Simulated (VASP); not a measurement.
# YS in VASP: notebook

The runs below take YS through single point, with PBEsol.

Everything below comes from runs of VASP 6.6.1. Logs are shortened: lines on timing, memory, paths and dates and some standing lists are left out, and cuts for length are marked.

### Step 1. The cell of the first run

Symmetry: Fm-3m, No. 225, cubic system. Conventional cell: a = 5.496 Å, b = 5.496 Å, c = 5.496 Å, α = 90.00°, β = 90.00°, γ = 90.00°. Y (site symmetry m-3m) has 6 S at 2.75 Å within 3.6 Å. S (site symmetry m-3m) has 6 Y at 2.75 Å within 3.6 Å.

### Step 2. Single point, PBEsol (20.75 Å³/atom)

INCAR

```
SYSTEM = YS
ALGO = Normal ; EDIFF = 1E-6
ENCUT = 520 ; GGA = PS
ISIF = 2 ; ISMEAR = 0
LASPH = .True. ; LCHARG = .False.
LREAL = .False. ; LWAVE = .False.
NBANDS = 16 ; NELM = 60
PREC = Accurate ; SIGMA = 0.05
```

KPOINTS

```
k-points
0
Gamma
  10 10 10
  0 0 0
```

POSCAR

```
YS
1.0
    0.0000000000      2.7477647429      2.7477647429
    2.7477647429      0.0000000000      2.7477647429
    2.7477647429      2.7477647429      0.0000000000
Y S
1 1
Direct
    0.5000000000      0.5000000000      0.5000000000
    0.0000000000      0.0000000000      0.0000000000
```

Potentials or basis: VASP PAW PBE potentials, release 64 (Y_sv, S).

Run with:

```
$ cat potpaw_PBE.64/Y_sv/POTCAR potpaw_PBE.64/S/POTCAR > POTCAR
$ mpirun -np 1 vasp_std > vasp.out
```

OUTCAR:

```text
SYSTEM = YS
   EDIFF = 1E-6
   ENCUT = 520
   GGA = PS
   ISIF = 2
   ISMEAR = 0
   LASPH = .True.
   LREAL = .False.
   NELM = 60
   PREC = Accurate

 ion  position               nearest neighbor table
   1  0.500  0.500  0.500-   2 2.75   2 2.75   2 2.75   2 2.75   2 2.75   2 2.75
   2  0.000  0.000  0.000-   1 2.75   1 2.75   1 2.75   1 2.75   1 2.75   1 2.75

  LATTYP: Found a face centered cubic cell.
 ALAT       =     5.4955294858

  Lattice vectors:

 A1 = (   0.0000000000,   2.7477647429,   2.7477647429)
 A2 = (   2.7477647429,   0.0000000000,   2.7477647429)
 A3 = (   2.7477647429,   2.7477647429,   0.0000000000)

Analysis of symmetry for initial positions (statically):
=====================================================================
 Subroutine PRICEL returns:
 Original cell was already a primitive cell.

 Routine SETGRP: Setting up the symmetry group for a
 face centered cubic supercell.

 Subroutine GETGRP returns: Found 48 space group operations
 (whereof 48 operations were pure point group operations)
 out of a pool of 48 trial point group operations.

The static configuration has the point symmetry O_h .

Analysis of symmetry for dynamics (positions and initial velocities):
=====================================================================
 Subroutine PRICEL returns:
 Original cell was already a primitive cell.

 Routine SETGRP: Setting up the symmetry group for a
 face centered cubic supercell.

 Subroutine GETGRP returns: Found 48 space group operations
 (whereof 48 operations were pure point group operations)
 out of a pool of 48 trial point group operations.

The dynamic configuration has the point symmetry O_h .

 Subroutine INISYM returns: Found 48 space group operations
 (whereof 48 operations are pure point group operations),
 and found     1 'primitive' translations

----------------------------------------------------------------------------------------

                                     Primitive cell

  volume of cell :      41.4924

  direct lattice vectors                    reciprocal lattice vectors
     0.000000000  2.747764743  2.747764743    -0.181966088  0.181966088  0.181966088
     2.747764743  0.000000000  2.747764743     0.181966088 -0.181966088  0.181966088
     2.747764743  2.747764743  0.000000000     0.181966088  0.181966088 -0.181966088

  length of vectors
     3.885926166  3.885926166  3.885926166     0.315174509  0.315174509  0.315174509

  position of ions in fractional coordinates (direct lattice)
     0.500000000  0.500000000  0.500000000
     0.000000000  0.000000000  0.000000000

  ion indices of the primitive-cell ions
   primitive index   ion index
                 1           1
                 2           2

----------------------------------------------------------------------------------------

 KPOINTS: k-points

Automatic generation of k-mesh.
 Grid dimensions read from file:
 generate k-points for:   10   10   10

 Generating k-lattice:

  Cartesian coordinates                     Fractional coordinates (reciprocal lattice)
    -0.018196609  0.018196609  0.018196609     0.100000000  0.000000000  0.000000000
     0.018196609 -0.018196609  0.018196609     0.000000000  0.100000000  0.000000000
     0.018196609  0.018196609 -0.018196609     0.000000000  0.000000000  0.100000000

  Length of vectors
     0.031517451  0.031517451  0.031517451

  Shift w.r.t. Gamma in fractional coordinates (k-lattice)
     0.000000000  0.000000000  0.000000000

 Subroutine IBZKPT returns following result:
 ===========================================

 Found     47 irreducible k-points:

 Following reciprocal coordinates:
            Coordinates               Weight
  0.000000  0.000000  0.000000      1.000000
  0.100000  0.000000  0.000000      8.000000
  0.200000  0.000000  0.000000      8.000000
  0.300000  0.000000  0.000000      8.000000
  0.400000  0.000000  0.000000      8.000000
  0.500000  0.000000  0.000000      4.000000
[... 16 lines left out ...]
  0.300000  0.300000  0.000000      6.000000
  0.400000  0.300000  0.000000     24.000000
 [... further k-points ...]
   k-points           NKPTS =     47   k-points in BZ     NKDIM =     47   number of bands    NBANDS=     16
   number of dos      NEDOS =    301   number of ions     NIONS =      2
   total plane-waves  NPLWV =  27000
   dimension x,y,z NGX =    30 NGY =   30 NGZ =   30
   dimension x,y,z NGXF=    60 NGYF=   60 NGZF=   60
   ions per type =               1   1
   NGX,Y,Z   is equivalent  to a cutoff of  12.83, 12.83, 12.83 a.u.
   NGXF,Y,Z  is equivalent  to a cutoff of  25.67, 25.67, 25.67 a.u.
 SYSTEM =  YS
   PREC   = accura    normal or accurate (medium, high low for compatibility)
   ISTART =      0    job   : 0-new  1-cont  2-samecut
   ICHARG =      2    charge: 1-file 2-atom 10-const
   ISPIN  =      1    spin polarized calculation?
   LNONCOLLINEAR =      F non collinear calculations
   LSORBIT =      F    spin-orbit coupling
   LASPH  =      T    aspherical Exc in radial PAW
   ENCUT  =  520.0 eV  38.22 Ry    6.18 a.u.   7.23  7.23  7.23*2*pi/ulx,y,z
   NELM   =     60;   NELMIN=  2; NELMDL= -5     # of ELM steps
   EDIFF  = 0.1E-05   stopping-criterion for ELM
   LREAL  =      F    real-space projection
   EDIFFG = 0.1E-04   stopping-criterion for IOM
   NSW    =      0    number of steps for IOM
   IBRION =     -1    ionic relax: 0-MD 1-quasi-New 2-CG
   NFREE  =      0    steps in history (QN), initial steepest desc. (CG)
   ISIF   =      2    stress and relaxation
   ISYM   =      2    0-nonsym 1-usesym 2-fastsym
   POTIM  = 0.5000    time-step for ionic-motion
   TEBEG  =    0.0;   TEEND  =   0.0 temperature during run
   PSTRESS=    0.0 pullay stress
   NELECT =      17.0000    total number of electrons
   NUPDOWN=      -1.0000    fix difference up-down
   EMIN   =  10.00;   EMAX   =-10.00  energy-range for DOS
   EFERMI =   0.00;   METHOD = LEGACY
   ISMEAR =     0;   SIGMA  =   0.05  broadening in eV -4-tet -1-fermi 0-gaus
   EFERMI_NEDOS =   21; number of points for ismear=-14 and -15
   IALGO  =     38    algorithm
   IMIX   =      4    mixing-type and parameters
     AMIX     =   0.40;   BMIX     =  1.00
     AMIX_MAG =   1.60;   BMIX_MAG =  1.00
  volume/ion in A,a.u.               =      20.75       140.00
  Fermi-wavevector in a.u.,A,eV,Ry     =   1.215910  2.297738 20.115373  1.478438
  Thomas-Fermi vector in A             =   2.351282
   LORBIT       =      0    0 simple, 1 ext, 2 COOP (PROOUT), +10 PAW based schemes
   GGA     = PS    functional components
   LHFCALC =     F    Hartree Fock is set to
   AEXX    =    0.0000 exact exchange contribution
   IVDW    =     0    specifies the selected vdW correction
   LEPSILON=     F    determine dielectric tensor
   LRPA    =     F    only Hartree local field effects (RPA)
 non-spin polarized calculation
 Gauss-broadening in eV      SIGMA  =   0.05
  energy-cutoff  :      520.00
  volume of cell :       41.49
 maximum number of plane-waves:      1139
 NGX is ok and might be reduce to    30
   NGX = 15   NGY = 15   NGZ = 15

 number of electron      16.9999999 magnetization

 Free energy of the ion-electron system (eV)
  ---------------------------------------------------
  ext. energy  EPLUGINS =         0.00000000
  ---------------------------------------------------
  free energy    TOTEN  =       -15.46485581 eV

  energy without entropy =      -15.46321804  energy(sigma->0) =      -15.46403692

 E-fermi :   6.7296     XC(G=0): -10.6642

 val. band max:        6.7186981084   @ k =  -0.1000   0.1000   0.0000
 cond. band min:       6.7633603101   @ k =  -0.4000   0.4000   0.2000
 fundamental gap:      0.0446622017
 Fermi energy:         6.7296210003

 k-point     1 :       0.0000    0.0000    0.0000
  band No.  band energies     occupation
      1     -36.5650      2.00000
      2     -16.5232      2.00000
      3     -16.5232      2.00000
      4     -16.5232      2.00000
      5      -8.3773      2.00000
      6       3.3104      2.00000
[... 8 lines left out ...]
     15      13.4586      0.00000
     16      19.2859      0.00000

 k-point     2 :       0.1000    0.0000    0.0000
  band No.  band energies     occupation
      1     -36.5622      2.00000
      2     -16.5684      2.00000
      3     -16.5263      2.00000
      4     -16.5263      2.00000
      5      -8.2630      2.00000
      6       2.7488      2.00000
[... 8 lines left out ...]
     15      13.9230      0.00000
     16      18.3335      0.00000

 k-point     3 :       0.2000    0.0000    0.0000
  band No.  band energies     occupation
      1     -36.5549      2.00000
      2     -16.6833      2.00000
      3     -16.5346      2.00000
      4     -16.5346      2.00000
      5      -7.9565      2.00000
      6       1.6542      2.00000
[... 8 lines left out ...]
     15      14.8599      0.00000
     16      17.0613      0.00000

 k-point     4 :       0.3000    0.0000    0.0000
  band No.  band energies     occupation
      1     -36.5459      2.00000
      2     -16.8188      2.00000
      3     -16.5447      2.00000
      4     -16.5447      2.00000
      5      -7.5563      2.00000
      6       0.6043      2.00000
[... 8 lines left out ...]
     15      14.6896      0.00000
     16      15.4807      0.00000

 k-point     5 :       0.4000    0.0000    0.0000
  band No.  band energies     occupation
      1     -36.5385      2.00000
      2     -16.9238      2.00000
      3     -16.5529      2.00000
      4     -16.5529      2.00000
      5      -7.2067      2.00000
      6      -0.1432      2.00000
[... 8 lines left out ...]
     15      13.8625      0.00000
     16      13.8625      0.00000

 k-point     6 :       0.5000    0.0000    0.0000
  band No.  band energies     occupation
      1     -36.5357      2.00000
      2     -16.9629      2.00000
      3     -16.5560      2.00000
      4     -16.5560      2.00000
      5      -7.0646      2.00000
      6      -0.4176      2.00000
[... 8 lines left out ...]
     15      13.0453      0.00000
     16      13.0453      0.00000

 k-point     7 :       0.1000    0.1000    0.0000
  band No.  band energies     occupation
      1     -36.5613      2.00000
      2     -16.5668      2.00000
      3     -16.5352      2.00000
      4     -16.5352      2.00000
      5      -8.2323      2.00000
      6       2.3805      2.00000
[... 8 lines left out ...]
     15      14.0722      0.00000
     16      18.1469      0.00000

 k-point     8 :       0.2000    0.1000    0.0000
  band No.  band energies     occupation
      1     -36.5555      2.00000
      2     -16.6503      2.00000
      3     -16.5480      2.00000
      4     -16.5407      2.00000
      5      -8.0106      2.00000
      6       1.6173      2.00000
[... 8 lines left out ...]
     15      14.9133      0.00000
     16      16.8052      0.00000

 k-point     9 :       0.3000    0.1000    0.0000
  band No.  band energies     occupation
      1     -36.5471      2.00000
      2     -16.7729      2.00000
      3     -16.5599      2.00000
      4     -16.5502      2.00000
      5      -7.6713      2.00000
      6       0.8185      2.00000
[... 8 lines left out ...]
     15      14.7879      0.00000
     16      15.5577      0.00000
[... 172 lines left out ...]
 k-point    19 :       0.5000    0.2000    0.0000
  band No.  band energies     occupation
      1     -36.5326      2.00000
      2     -16.8831      2.00000
      3     -16.6301      2.00000
      4     -16.5883      2.00000
      5      -7.3065      2.00000
      6       0.2511      2.00000
[... 8 lines left out ...]
     15      13.0206      0.00000
     16      14.4104      0.00000

 k-point    20 :      -0.4000    0.2000    0.0000
  band No.  band energies     occupation
      1     -36.5320      2.00000
      2     -16.8895      2.00000
      3     -16.6503      2.00000
      4     -16.5749      2.00000
      5      -7.2384      2.00000
      6       0.1189      2.00000
[... 8 lines left out ...]
     15      13.9097      0.00000
     16      14.6289      0.00000

 k-point    21 :      -0.3000    0.2000    0.0000
  band No.  band energies     occupation
      1     -36.5359      2.00000
      2     -16.8525      2.00000
      3     -16.6493      2.00000
      4     -16.5564      2.00000
      5      -7.3244      2.00000
      6       0.2130      2.00000
[... 8 lines left out ...]
     15      14.4633      0.00000
     16      14.6899      0.00000

 k-point    22 :      -0.2000    0.2000    0.0000
  band No.  band energies     occupation
      1     -36.5428      2.00000
      2     -16.7935      2.00000
      3     -16.6184      2.00000
      4     -16.5398      2.00000
      5      -7.5323      2.00000
      6       0.5680      2.00000
[... 8 lines left out ...]
     15      14.6527      0.00000
     16      15.1033      0.00000

 k-point    23 :       0.3000    0.3000    0.0000
  band No.  band energies     occupation
      1     -36.5398      2.00000
      2     -16.7632      2.00000
      3     -16.6054      2.00000
      4     -16.6054      2.00000
      5      -7.7128      2.00000
      6       0.7050      2.00000
[... 8 lines left out ...]
     15      13.8945      0.00000
     16      15.5384      0.00000

 k-point    24 :       0.4000    0.3000    0.0000
  band No.  band energies     occupation
      1     -36.5341      2.00000
      2     -16.8064      2.00000
      3     -16.6300      2.00000
      4     -16.6182      2.00000
      5      -7.6346      2.00000
      6       0.7348      2.00000
[... 8 lines left out ...]
     15      13.8434      0.00000
     16      15.3648      0.00000

 [... further k-points ...]

------------------------ aborting loop because EDIFF is reached ----------------------------------------

  FORCE on cell =-STRESS in cart. coord.  units (eV):
  Direction    XX          YY          ZZ          XY          YZ          ZX
  --------------------------------------------------------------------------------------
  -------------------------------------------------------------------------------------
  Total       -0.5131811     -0.5131811     -0.5131811     -0.0000000     -0.0000000      0.0000000
  in kB      -19.8158448    -19.8158448    -19.8158448     -0.0000000     -0.0000000      0.0000000
  external PRESSURE =     -19.8158448 kB  Pullay stress =       0.0000000 kB

 VOLUME and BASIS-vectors are now :
 -----------------------------------------------------------------------------
  energy-cutoff  :      520.00
  volume of cell :       41.49
      direct lattice vectors                 reciprocal lattice vectors
     0.000000000  2.747764743  2.747764743    -0.181966088  0.181966088  0.181966088
     2.747764743  0.000000000  2.747764743     0.181966088 -0.181966088  0.181966088
     2.747764743  2.747764743  0.000000000     0.181966088  0.181966088 -0.181966088

 POSITION                                       TOTAL-FORCE (eV/Angst)
 -----------------------------------------------------------------------------------
      2.74776      2.74776      2.74776        -0.000000     -0.000000     -0.000000
      0.00000      0.00000      0.00000         0.000000      0.000000      0.000000
 -----------------------------------------------------------------------------------
    total drift:                                0.000000     -0.000000      0.000000

  FREE ENERGIE OF THE ION-ELECTRON SYSTEM (eV)
  ---------------------------------------------------
  free  energy   TOTEN  =       -15.4648558055 eV

  energy  without entropy=      -15.4632180421  energy(sigma->0) =      -15.46403692
```

It took 38 s on 1 thread of Intel Xeon 8259CL, shared host; peak memory 0.2 GiB.

Results:

| Property | Result |
| --- | --- |
| Free energy | -15.4649 eV |
| Pressure | -2.0 GPa |
| Band gap on the k mesh | zero (an odd number of electrons rules out a gap without spin polarisation) |

Caveat: the PAW data sets were made with another functional, which shifts forces and pressure a little.

### Step 3. Single point, PBEsol (21.15 Å³/atom)

This run uses another cell than the first one, of 21.15 Å³/atom.

INCAR

```
SYSTEM = YS
PREC = Accurate
ENCUT = 520
EDIFF = 1E-7
ISMEAR = 0
SIGMA = 0.05
LREAL = .False.
LASPH = .True.
NELM = 100
ALGO = Normal
ISIF = 2
LWAVE = .False.
LCHARG = .True.
GGA = PS
LELF = .True.
LVHAR = .True.
NBANDS = 16
```

KPOINTS

```
Automatic mesh
0
Gamma
  10 10 10
  0 0 0
```

POSCAR

```
YS
1.0
    0.0000000000      2.7656078711      2.7656078711
    2.7656078711      0.0000000000      2.7656078711
    2.7656078711      2.7656078711      0.0000000000
Y S
1 1
Direct
    0.5000000000      0.5000000000      0.5000000000
    0.0000000000      0.0000000000      0.0000000000
```

Potentials or basis: VASP PAW PBE potentials, release 64 (Y_sv, S).

Run with:

```
$ cat potpaw_PBE.64/Y_sv/POTCAR potpaw_PBE.64/S/POTCAR > POTCAR
$ mpirun -np 1 vasp_std > vasp.out
```

It took 49 s on 1 thread of Intel Xeon 8259CL, shared host; peak memory 0.2 GiB.

Results (log left out):

- Free energy: -15.4504 eV
- Pressure: -3.7 GPa
- Band gap on the k mesh: zero (an odd number of electrons rules out a gap without spin polarisation)

Levels at points of the mesh, in eV from the Fermi level:
| k point | band 6 | band 7 | band 8 | band 9 | band 10 | band 11 | band 12 | band 13 |
| --- | --- | --- | --- | --- | --- | --- | --- | --- |
| (0.00, 0.00, 0.00) | -3.43 | -3.43 | -3.43 | -0.20 | -0.20 | -0.20 | 0.62 | 0.62 |
| (0.50, 0.00, 0.00) | -7.08 | -5.22 | -5.22 | 1.92 | 2.58 | 2.68 | 2.68 | 5.82 |
| (0.50, 0.50, 0.00) | -5.54 | -4.14 | -4.14 | -2.32 | 1.84 | 2.99 | 3.69 | 3.69 |

Caveat: the cell stands under tension; the PAW data sets were made with another functional, which shifts forces and pressure a little.

### Step 4. Single point, PBEsol

This run uses another cell than the first one, of 20.54 Å³/atom.

INCAR

```
SYSTEM = YS
PREC     = Accurate       ! precision mode
ENCUT    = 520            ! plane-wave cutoff, eV
EDIFF    = 1E-6           ! SCF threshold, eV
ISMEAR   = 0              ! smearing method
SIGMA    = 0.05           ! smearing width, eV
LREAL    = .FALSE.        ! projectors in reciprocal space
LASPH    = .TRUE.         ! aspherical terms in the spheres
NELM     = 80             ! most SCF steps
ALGO     = Normal         ! electronic algorithm
ISIF     = 2              ! what is computed and relaxed
LWAVE    = .FALSE.        ! write WAVECAR
LCHARG   = .FALSE.        ! write CHGCAR
GGA      = PS             ! functional
NBANDS   = 16             ! bands
```

KPOINTS

```
Automatic mesh
0
G
  10 10 10
  0 0 0
```

POSCAR

```
YS
1.0
    0.0000000000      2.7296868199      2.7569836881
    2.7296868199      0.0000000000      2.7569836881
    2.7296868199      2.7296868199      0.0000000000
Y S
1 1
Direct
    0.5000000000      0.5000000000      0.5000000000
    0.0000000000      0.0000000000      0.0000000000
```

Run with:

```
$ cat potpaw_PBE.64/Y_sv/POTCAR potpaw_PBE.64/S/POTCAR > POTCAR
$ mpirun -np 1 vasp_std > vasp.out
```

Run time: 82 s. Hardware: 1 thread of Intel Xeon 8259CL, shared host; peak memory 0.23 GiB.

The run converged. Its results:

- Free energy: -15.4671 eV
- Pressure: -1.0 GPa
- Band gap on the k mesh: zero (an odd number of electrons rules out a gap without spin polarisation)

Stress tensor (GPa, compression positive):
```
-0.40  0.00  0.00
 0.00 -0.40  0.00
 0.00  0.00 -2.19
```

Levels at points of the mesh, in eV from the Fermi level:
| k point | band 5 | band 6 | band 7 | band 8 | band 9 | band 10 | band 11 | band 12 | band 13 | band 14 |
| --- | --- | --- | --- | --- | --- | --- | --- | --- | --- | --- |
| (0.00, 0.00, 0.00) | -15.14 | -3.43 | -3.40 | -3.40 | -0.28 | -0.19 | -0.19 | 0.59 | 0.66 | 1.30 |
| (0.50, 0.00, 0.00) | -13.79 | -7.18 | -5.29 | -5.29 | 1.99 | 2.70 | 2.78 | 2.82 | 5.87 | 5.98 |
| (0.50, 0.50, 0.00) | -14.50 | -5.59 | -4.10 | -4.10 | -2.41 | 1.87 | 3.20 | 3.85 | 3.85 | 4.09 |
| (0.50, 0.00, 0.50) | -14.49 | -5.53 | -4.14 | -4.13 | -2.41 | 1.91 | 3.18 | 3.80 | 3.88 | 4.13 |

Caveat: the PAW data sets were made with another functional, which shifts forces and pressure a little.

### Step 5. The runs side by side

```csv
cell,gap on the mesh (eV),pressure (GPa)
"a = 3.886 Å, angles 60.0°, 2 atoms",none,-2.0
"a = 3.911 Å, angles 60.0°, 2 atoms",none,-3.7
"a = 3.880, b = 3.880, c = 3.860 Å, angles 60.2, 60.2, 59.7°, 2 atoms",none,-1.0
```

Alike in all rows: task single point; level PBEsol; potentials or basis VASP PAW PBE potentials, release 64 (Y_sv, S); no spin polarisation; k mesh 10 × 10 × 10; cutoff (eV) 520; smearing gaussian 0.05 eV.

Caveats: the PAW data sets were made with another functional, which shifts forces and pressure a little; the cell stands under tension (at least some runs).

Absolute energies hang on the potentials; compare differences alone.

The gap in the log of VASP goes by the Fermi energy; the results here count the filled bands.